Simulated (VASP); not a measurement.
# PN: screened Coulomb integrals of an active space by constrained RPA, by functional

PN, molecule in box, 2 atoms in the cell.

| Functional | Screened Coulomb integral, mean over all pairs of target states (eV) | Bare Coulomb integral, mean over all pairs (eV) |
|---|---|---|
| PBE | 8.34 | 10.54 |
| LDA | 8.35 | 10.57 |
| r2SCAN | 8.58 | 10.63 |
| PBE0 | 8.42 | 10.22 |

Limits: bands 6 and 7 have equal energies, and equal levels are mixed arbitrarily, so single integrals with them aren't fixed.

## Input of the first row

INCAR.step1:
```
ALGO     = Normal         # electronic algorithm
EDIFF    = 1E-7           # SCF threshold, eV
ENCUT    = 420            # plane-wave cutoff, eV
GGA      = PE             # functional
ISMEAR   = -1             # smearing method
LASPH    = T              # aspherical terms in the spheres
LCHARG   = F              # write CHGCAR
LWAVE    = T              # write WAVECAR
NELM     = 150            # most SCF steps
PREC     = Accurate       # precision mode
SIGMA    = 0.02           # smearing width, eV
```

INCAR.step2, as INCAR.step1 but for:
```
- NELM = 150
+ LOPTICS = T
+ NBANDS = 260
+ NELM = 40
+ NELMIN = 12
```

INCAR.step3:
```
ALGO     = CRPA           # electronic algorithm
ENCUT    = 420            # plane-wave cutoff, eV
ENCUTGW  = 80             # cutoff of the response function
GGA      = PE             # functional
ISMEAR   = -1             # smearing method
LASPH    = T              # aspherical terms in the spheres
LCHARG   = F              # write CHGCAR
LOCALIZED_BASIS= BLOCH        
LWAVE    = F              # write WAVECAR
NBANDS   = 264            # bands
NCRPA_BANDS= 5 6 7        
NTARGET_STATES= 5 6 7        
PREC     = Accurate       # precision mode
PRECFOCK = Fast         
SIGMA    = 0.02           # smearing width, eV
```

KPOINTS:
```
k-points
0
Gamma
  1 1 1
```

POSCAR:
```
PN
1.0
    9.0000000000      0.0000000000      0.0000000000
    0.0000000000      9.0000000000      0.0000000000
    0.0000000000      0.0000000000     10.4900000000
N P
1 1
Direct
    0.5000000000      0.5000000000      0.4289387000
    0.5000000000      0.5000000000      0.5710613000
```

Commands (each step's output is kept before the next begins):
```
cat potpaw_PBE.64/N_GW/POTCAR potpaw_PBE.64/P_GW/POTCAR > POTCAR
cp INCAR.step1 INCAR
mpirun -np 8 vasp_std > vasp.out
cp INCAR.step2 INCAR
mpirun -np 8 vasp_std > vasp.out
cp INCAR.step3 INCAR
mpirun -np 8 vasp_std > vasp.out
```

Changes of the last row against the first:
```
(all steps)
+ LHFCALC = True
+ AEXX = 0.25
```

VASP 6.6.1 took 40 s on 8 cores (Intel Xeon Platinum 8488C (Sapphire Rapids)), a shared host.
